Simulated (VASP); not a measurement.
These are PBEsol GGA, VASP's PBE PAW potentials (set 64) (plane waves; VASP) values and carry that method's errors.

The input files of a VASP run:

**INCAR**
```
ALGO = Normal
EDIFF = 1E-7
ENCUT = 400
GGA = PS
ICHARG = 11
ISMEAR = 0
LASPH = T
LCHARG = F
LMAXMIX = 6
LORBIT = 11
LREAL = F
LWAVE = F
NELM = 100
PREC = Accurate
SIGMA = 0.05
SYSTEM = Pr
```

POSCAR:
```
Pr
1
    3.2469642381     0.0000000000     0.0000000000
    0.0000000000     3.2469642381    -0.0000000000
   -0.0000000000     0.0000000000     3.2469642381
Pr
1
Direct
  0.0000000000   0.0000000000   0.0000000000
```

**KPOINTS**
```
k-points along high-symmetry lines
15
Line-mode
Reciprocal
  0.000000   0.000000   0.000000 ! GAMMA
  0.000000   0.500000   0.000000 ! X

  0.000000   0.500000   0.000000 ! X
  0.500000   0.500000   0.000000 ! M

  0.500000   0.500000   0.000000 ! M
  0.000000   0.000000   0.000000 ! GAMMA

  0.000000   0.000000   0.000000 ! GAMMA
  0.500000   0.500000   0.500000 ! R

  0.500000   0.500000   0.500000 ! R
  0.000000   0.500000   0.000000 ! X

  0.500000   0.500000   0.500000 ! R
  0.500000   0.500000   0.000000 ! M
```

POTCAR, in this order: Pr_3 (PBE.64 set). Program: vasp_std. Read from the step before: CHGCAR.

Output

OSZICAR:
```
       N       E                     dE             d eps       ncg     rms          rms(c)
DAV:   1     0.530831986659E+02    0.53083E+02   -0.48303E+03  1628   0.877E+02
DAV:   2    -0.450878351916E+01   -0.57592E+02   -0.56573E+02  1825   0.200E+02
DAV:   3    -0.590233436552E+01   -0.13936E+01   -0.13409E+01  2255   0.279E+01
DAV:   4    -0.594195303365E+01   -0.39619E-01   -0.39398E-01  2091   0.404E+00
DAV:   5    -0.594336344259E+01   -0.14104E-02   -0.14103E-02  2333   0.459E-01
DAV:   6    -0.594336941271E+01   -0.59701E-05   -0.59700E-05  2230   0.321E-02
DAV:   7    -0.594336948824E+01   -0.75532E-07   -0.75779E-07  2205   0.246E-03
   1 F= -.59433695E+01 E0= -.59421136E+01  d E =-.251171E-02
```

File OUTCAR:
```
 val. band max:        2.8683086033   @ k =   0.1429   0.1429   0.0000

 cond. band min:       2.8755806968   @ k =   0.5000   0.5000   0.3571



 k-point     1 :       0.0000    0.0000    0.0000
  band No.  band energies     occupation
      1     -32.9770      2.00000
      2     -14.0471      2.00000
      3     -14.0471      2.00000
      4     -14.0471      2.00000
      5       0.1249      2.00000
      6       2.3084      2.00000
      7       2.3084      2.00000
      8      10.0290      0.00000
      9      10.0290      0.00000

 k-point     2 :       0.0000    0.0357    0.0000
  band No.  band energies     occupation
      1     -32.9746      2.00000
      2     -14.0732      2.00000
      3     -14.0450      2.00000
      4     -14.0450      2.00000
      5       0.1578      2.00000
      6       2.3174      2.00000
      7       2.3506      2.00000
      8       9.9425      0.00000
      9      10.0206      0.00000

 k-point     3 :       0.0000    0.0714    0.0000
  band No.  band energies     occupation
      1     -32.9673      2.00000
      2     -14.1493      2.00000
      3     -14.0386      2.00000
      4     -14.0386      2.00000
      5       0.2525      2.00000
      6       2.3441      2.00000
      7       2.4777      2.00000
      8       9.7054      0.00000
      9       9.7059      0.00000

 k-point     4 :       0.0000    0.1071    0.0000
  band No.  band energies     occupation
      1     -32.9556      2.00000
      2     -14.2694      2.00000
      3     -14.0284      2.00000
      4     -14.0284      2.00000
      5       0.3983      2.00000
      6       2.3876      2.00000
      7       2.6900      2.00000
      8       9.3671      0.00000
      9       9.3706      0.00000

 k-point     5 :       0.0000    0.1429    0.0000
  band No.  band energies     occupation
      1     -32.9399      2.00000
      2     -14.4248      2.00000
      3     -14.0147      2.00000
      4     -14.0147      2.00000
...
```

The 4f electrons are frozen in the core of the lanthanide potential, so 4f levels and their magnetism are missing. The run gives a metal: bands cross the Fermi level, and the "val. band max" and "cond. band min" in OUTCAR are only the sampled levels nearest to it, not the edges of a gap. The density is held fixed in this step, so its total energy and stress have no physical meaning.

The structure was generated: Pr was put into the simple-cubic type (Pm-3m), which need not be its known phase. It was relaxed first, which changed the volume by -11 %.
